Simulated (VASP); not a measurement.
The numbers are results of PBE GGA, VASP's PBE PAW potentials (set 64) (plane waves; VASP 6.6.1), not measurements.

The input files of a VASP run:

### POSCAR
```
CaS(110) slab
1
    4.0420973798    -0.0000000000    -0.0000000000
   -0.0000000000     5.7163883452     0.0000000000
    0.0000000000     0.0000000000    31.2379525674
Ca S
8 8
Direct
  0.0000000000   0.0000000000   0.2735550000
  0.5000000000   0.5000000000   0.3382540000
  0.0000000000   0.0000000000   0.4029520000
  0.5000000000   0.5000000000   0.4676510000
  0.0000000000   0.0000000000   0.5323490000
  0.5000000000   0.5000000000   0.5970480000
  0.0000000000   0.0000000000   0.6617460000
  0.5000000000   0.5000000000   0.7264450000
  0.5000000000   0.0000000000   0.3382540000
  0.0000000000   0.5000000000   0.2735550000
  0.5000000000   0.0000000000   0.4676510000
  0.0000000000   0.5000000000   0.4029520000
  0.5000000000   0.0000000000   0.5970480000
  0.0000000000   0.5000000000   0.5323490000
  0.5000000000   0.0000000000   0.7264450000
  0.0000000000   0.5000000000   0.6617460000
```

File KPOINTS:
```
Automatic mesh
0
Gamma
5 4 1
0 0 0
```

### INCAR
```
SYSTEM = CaS(110) slab
PREC = Normal
ENCUT = 400
EDIFF = 1E-5
NELM = 100
ALGO = Normal
LREAL = .FALSE.
LASPH = .TRUE.
ISMEAR = 0
SIGMA = 0.05
GGA = PE
LWAVE = .TRUE.
LCHARG = .FALSE.
NELMIN = 4
LDIPOL = .TRUE.
IDIPOL = 3
DIPOL = 0.5 0.5 0.5
IBRION = 2
ISIF = 2
NSW = 50
EDIFFG = -0.03
```

POTCAR, in this order: Ca_sv S (PBE.64 set). Program: vasp_std.

The resulting files:

File OSZICAR:
```
...
DAV:   4    -0.801422855933E+02    0.42610E-03   -0.67595E-03  1836   0.242E-01    0.138E-01
DAV:   5    -0.801424498901E+02   -0.16430E-03   -0.12587E-03  1592   0.972E-02    0.102E-01
DAV:   6    -0.801424586088E+02   -0.87186E-05   -0.17001E-04  1864   0.288E-02    0.632E-02
DAV:   7    -0.801425254350E+02   -0.66826E-04   -0.10546E-04  1296   0.292E-02    0.200E-02
DAV:   8    -0.801425741864E+02   -0.48751E-04   -0.22614E-05  1220   0.124E-02    0.718E-03
DAV:   9    -0.801426389126E+02   -0.64726E-04   -0.10661E-05  1016   0.676E-03    0.402E-03
DAV:  10    -0.801426978916E+02   -0.58979E-04   -0.85840E-06  1036   0.520E-03    0.347E-03
DAV:  11    -0.801427504692E+02   -0.52578E-04   -0.80479E-06  1032   0.450E-03    0.233E-03
DAV:  12    -0.801427810946E+02   -0.30625E-04   -0.51923E-06  1024   0.366E-03    0.367E-03
DAV:  13    -0.801427879259E+02   -0.68313E-05   -0.78614E-07   992   0.207E-03
   2 F= -.80142788E+02 E0= -.80142788E+02  d E =-.117496E+00
       N       E                     dE             d eps       ncg     rms          rms(c)
DAV:   1    -0.799952526810E+02    0.14753E+00   -0.68552E+01  1368   0.305E+01    0.361E+00
DAV:   2    -0.802461701073E+02   -0.25092E+00   -0.32407E+00  1584   0.653E+00    0.148E+00
DAV:   3    -0.802428445987E+02    0.33255E-02   -0.87788E-02  2080   0.897E-01    0.949E-01
DAV:   4    -0.802424552546E+02    0.38934E-03   -0.29160E-02  1788   0.495E-01    0.314E-01
DAV:   5    -0.802433656566E+02   -0.91040E-03   -0.51831E-03  1648   0.194E-01    0.199E-01
DAV:   6    -0.802434201906E+02   -0.54534E-04   -0.71840E-04  2016   0.624E-02    0.130E-01
DAV:   7    -0.802436354040E+02   -0.21521E-03   -0.50728E-04  1368   0.655E-02    0.550E-02
DAV:   8    -0.802438040673E+02   -0.16866E-03   -0.12559E-04  1368   0.286E-02    0.123E-02
DAV:   9    -0.802439619438E+02   -0.15788E-03   -0.32860E-05  1096   0.122E-02    0.817E-03
DAV:  10    -0.802441495874E+02   -0.18764E-03   -0.48262E-05  1096   0.118E-02    0.457E-03
DAV:  11    -0.802442792609E+02   -0.12967E-03   -0.33607E-05  1080   0.882E-03    0.339E-03
DAV:  12    -0.802443376505E+02   -0.58390E-04   -0.12508E-05  1088   0.597E-03    0.390E-03
DAV:  13    -0.802443496009E+02   -0.11950E-04   -0.14436E-06   976   0.332E-03    0.273E-03
DAV:  14    -0.802443643129E+02   -0.14712E-04   -0.27168E-06   976   0.300E-03    0.119E-03
DAV:  15    -0.802443769669E+02   -0.12654E-04   -0.37197E-06  1004   0.247E-03    0.156E-03
DAV:  16    -0.802443777458E+02   -0.77888E-06   -0.30018E-07   984   0.142E-03
   3 F= -.80244378E+02 E0= -.80244378E+02  d E =-.219085E+00
       N       E                     dE             d eps       ncg     rms          rms(c)
DAV:   1    -0.802502942608E+02   -0.59173E-02   -0.42167E+00  1368   0.687E+00    0.768E-01
DAV:   2    -0.802600750398E+02   -0.97808E-02   -0.15016E-01  1584   0.143E+00    0.347E-01
DAV:   3    -0.802599157873E+02    0.15925E-03   -0.61559E-03  2088   0.207E-01    0.215E-01
DAV:   4    -0.802597618874E+02    0.15390E-03   -0.99711E-04  1736   0.102E-01    0.963E-02
DAV:   5    -0.802597948097E+02   -0.32922E-04   -0.37817E-04  1712   0.474E-02    0.350E-02
DAV:   6    -0.802597898137E+02    0.49960E-05   -0.80880E-05  1448   0.210E-02
   4 F= -.80259790E+02 E0= -.80259790E+02  d E =-.154121E-01
       N       E                     dE             d eps       ncg     rms          rms(c)
DAV:   1    -0.802558726093E+02    0.39222E-02   -0.36984E+00  1368   0.644E+00    0.724E-01
DAV:   2    -0.802645734406E+02   -0.87008E-02   -0.13260E-01  1600   0.135E+00    0.324E-01
DAV:   3    -0.802644452039E+02    0.12824E-03   -0.54374E-03  2088   0.195E-01    0.202E-01
DAV:   4    -0.802643143052E+02    0.13090E-03   -0.84335E-04  1728   0.949E-02    0.897E-02
DAV:   5    -0.802643449863E+02   -0.30681E-04   -0.32396E-04  1656   0.446E-02    0.331E-02
DAV:   6    -0.802643423512E+02    0.26351E-05   -0.77026E-05  1456   0.201E-02
   5 F= -.80264342E+02 E0= -.80264342E+02  d E =-.199646E-01
       N       E                     dE             d eps       ncg     rms          rms(c)
DAV:   1    -0.802650294701E+02   -0.68448E-03   -0.11674E+00  1368   0.442E+00    0.471E-01
DAV:   2    -0.802691359103E+02   -0.41064E-02   -0.54336E-02  1580   0.986E-01    0.216E-01
DAV:   3    -0.802690627271E+02    0.73183E-04   -0.15069E-03  2056   0.127E-01    0.145E-01
DAV:   4    -0.802689613132E+02    0.10141E-03   -0.51254E-04  1528   0.728E-02    0.660E-02
DAV:   5    -0.802689744914E+02   -0.13178E-04   -0.17716E-04  1408   0.338E-02    0.229E-02
DAV:   6    -0.802689689814E+02    0.55101E-05   -0.30456E-05  1232   0.141E-02
   6 F= -.80268969E+02 E0= -.80268969E+02  d E =-.462663E-02
       N       E                     dE             d eps       ncg     rms          rms(c)
DAV:   1    -0.802608001491E+02    0.81743E-02   -0.32123E+00  1368   0.733E+00    0.786E-01
DAV:   2    -0.802721312691E+02   -0.11331E-01   -0.14991E-01  1592   0.164E+00    0.359E-01
DAV:   3    -0.802719266897E+02    0.20458E-03   -0.41893E-03  2136   0.213E-01    0.242E-01
DAV:   4    -0.802716391149E+02    0.28757E-03   -0.14328E-03  1696   0.125E-01    0.108E-01
DAV:   5    -0.802716812135E+02   -0.42099E-04   -0.49332E-04  1584   0.558E-02    0.374E-02
DAV:   6    -0.802716746536E+02    0.65600E-05   -0.86471E-05  1472   0.226E-02
   7 F= -.80271675E+02 E0= -.80271675E+02  d E =-.733230E-02
       N       E                     dE             d eps       ncg     rms          rms(c)
DAV:   1    -0.802702944680E+02    0.13867E-02   -0.10580E+00  1376   0.367E+00    0.469E-01
DAV:   2    -0.802739074497E+02   -0.36130E-02   -0.47762E-02  1592   0.837E-01    0.216E-01
DAV:   3    -0.802738362106E+02    0.71239E-04   -0.15244E-03  2080   0.116E-01    0.141E-01
DAV:   4    -0.802737377501E+02    0.98461E-04   -0.47185E-04  1544   0.671E-02    0.760E-02
DAV:   5    -0.802737644873E+02   -0.26737E-04   -0.17727E-04  1416   0.327E-02    0.240E-02
DAV:   6    -0.802737723847E+02   -0.78974E-05   -0.28961E-05  1240   0.132E-02
   8 F= -.80273772E+02 E0= -.80273772E+02  d E =-.209773E-02
       N       E                     dE             d eps       ncg     rms          rms(c)
DAV:   1    -0.802726114853E+02    0.11530E-02   -0.36440E-01  1376   0.213E+00    0.276E-01
DAV:   2    -0.802738738091E+02   -0.12623E-02   -0.16636E-02  1612   0.489E-01    0.127E-01
DAV:   3    -0.802738482419E+02    0.25567E-04   -0.52551E-04  2112   0.668E-02    0.847E-02
DAV:   4    -0.802738270456E+02    0.21196E-04   -0.14847E-04  1384   0.374E-02    0.444E-02
DAV:   5    -0.802738439030E+02   -0.16857E-04   -0.59709E-05  1376   0.196E-02    0.150E-02
DAV:   6    -0.802738521426E+02   -0.82396E-05   -0.88536E-06  1000   0.806E-03
   9 F= -.80273852E+02 E0= -.80273852E+02  d E =-.217749E-02
       N       E                     dE             d eps       ncg     rms          rms(c)
DAV:   1    -0.802737526467E+02    0.91256E-04   -0.65235E-02  1376   0.898E-01    0.114E-01
DAV:   2    -0.802739871018E+02   -0.23446E-03   -0.28705E-03  1584   0.205E-01    0.519E-02
DAV:   3    -0.802739899854E+02   -0.28836E-05   -0.86771E-05  1792   0.279E-02    0.338E-02
DAV:   4    -0.802740016468E+02   -0.11661E-04   -0.27718E-05  1172   0.169E-02    0.176E-02
DAV:   5    -0.802740105972E+02   -0.89505E-05   -0.91240E-06   968   0.893E-03
  10 F= -.80274011E+02 E0= -.80274011E+02  d E =-.233594E-02
       N       E                     dE             d eps       ncg     rms          rms(c)
DAV:   1    -0.802739629881E+02    0.38659E-04   -0.17764E-01  1376   0.136E+00    0.168E-01
DAV:   2    -0.802744746411E+02   -0.51165E-03   -0.69058E-03  1564   0.294E-01    0.763E-02
DAV:   3    -0.802744715429E+02    0.30982E-05   -0.23700E-04  1976   0.405E-02    0.485E-02
DAV:   4    -0.802744694711E+02    0.20718E-05   -0.73044E-05  1352   0.242E-02
  11 F= -.80274469E+02 E0= -.80274469E+02  d E =-.458874E-03
```

**OUTCAR**
```
------------------------ aborting loop because EDIFF is reached ----------------------------------------
  FORCE on cell =-STRESS in cart. coord.  units (eV):
  Direction    XX          YY          ZZ          XY          YZ          ZX
  --------------------------------------------------------------------------------------
  Total        3.2710469     -6.9432790     -0.4256475      0.0000000      0.0000000      0.0000000
  in kB        7.2608304    -15.4121825     -0.9448211      0.0000000      0.0000000      0.0000000
  external PRESSURE =      -3.0320577 kB  Pullay stress =       0.0000000 kB
  volume of cell :      721.79
      direct lattice vectors                 reciprocal lattice vectors
     4.042097380  0.000000000  0.000000000     0.247396316  0.000000000  0.000000000
     0.000000000  5.716388345  0.000000000     0.000000000  0.174935631  0.000000000
     0.000000000  0.000000000 31.237952567     0.000000000  0.000000000  0.032012341
  FREE ENERGIE OF THE ION-ELECTRON SYSTEM (eV)
  ---------------------------------------------------
  free  energy   TOTEN  =       -80.2744694711 eV

  energy  without entropy=      -80.2744694711  energy(sigma->0) =      -80.27446947

 reached required accuracy - stopping structural energy minimisation
```
(Selected blocks of OUTCAR.)

**CONTCAR**
```
CaS(110) slab
   1.00000000000000
     4.0420973798000004    0.0000000000000000    0.0000000000000000
     0.0000000000000000    5.7163883452000004    0.0000000000000000
     0.0000000000000000    0.0000000000000000   31.2379525674000007
  Ca              S
     8     8
Direct
     0.0000000000000000    0.0000000000000000    0.2792263677623117
     0.5000000000000000    0.5000000000000000    0.3342832653059307
     0.0000000000000000    0.0000000000000000    0.4041891462788522
     0.5000000000000000    0.5000000000000000    0.4665521339841207
     0.0000000000000000    0.0000000000000000    0.5334478660158721
     0.5000000000000000    0.5000000000000000    0.5958108537211478
     0.0000000000000000    0.0000000000000000    0.6657167346940692
     0.5000000000000000    0.5000000000000000    0.7207736322376882
     0.5000000000000000    0.0000000000000000    0.3375868530262175
     0.0000000000000000    0.5000000000000000    0.2729950582076637
     0.5000000000000000    0.0000000000000000    0.4675971358406847
     0.0000000000000000    0.5000000000000000    0.4025588679754324
     0.5000000000000000    0.0000000000000000    0.5974411320245676
     0.0000000000000000    0.5000000000000000    0.5324028641593084
     0.5000000000000000    0.0000000000000000    0.7270049417923363
     0.0000000000000000    0.5000000000000000    0.6624131469737826
```

The cell is a thin slab with vacuum, built from CaS (rock salt): (110) face.
